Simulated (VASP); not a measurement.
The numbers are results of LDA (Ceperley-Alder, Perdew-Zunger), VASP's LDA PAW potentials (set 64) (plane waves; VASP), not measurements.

Input for VASP

### KPOINTS
```
Regular mesh
0
G
  4 4 2
0 0 0
```

POSCAR:
```
MnAs
23.5268220
  0.1482084576   0.0000000000   0.0000000000
 -0.0741042288   0.1283522696   0.0000000000
  0.0000000000   0.0000000000   0.5000000000
Mn As
4 4
Cartesian
 -0.0000000741   0.0855682225   0.0625000000
  0.0741043029   0.0427840471   0.3125000000
  0.0741043029   0.0427840471   0.4375000000
 -0.0000000741   0.0855682225   0.1875000000
  0.0000000000   0.0000000000   0.0000000000
  0.0000000000   0.0000000000   0.2500000000
 -0.0000000741   0.0855682225   0.3750000000
  0.0741043029   0.0427840471   0.1250000000
```

INCAR:
```
ALGO = Normal
EDIFF = 1E-6
ENCUT = 300
ISIF = 2
ISMEAR = -1
ISPIN = 2
LASPH = .TRUE.
LCHARG = .FALSE.
LMAXMIX = 4
LORBIT = 11
LREAL = .FALSE.
LWAVE = .FALSE.
MAGMOM = 4*4.0 4*0.0
NELM = 100
PREC = Accurate
SIGMA = 0.1
SYSTEM = MnAs
```

POTCAR, in this order: Mn_pv As (LDA.64 set). Program: vasp_std.

**Question.** What will the output report for the number of irreducible k-points (NKPTS), largest plane-wave count, number of space-group operations, FFT grid (NGX, NGY, NGZ)?

**Answer.** 
* **number of irreducible k-points (NKPTS)**: 8
* **largest plane-wave count**: 1479
* **number of space-group operations**: 24
* **FFT grid (NGX, NGY, NGZ)**: 20 × 20 × 70

The structure was generated: MnAs was put into an ordered model structure, which need not be its known phase. The cell was not relaxed at this level. The k-mesh is coarse (spacing up to 0.52 per Å, 2π included), so the numbers may not be converged in it.
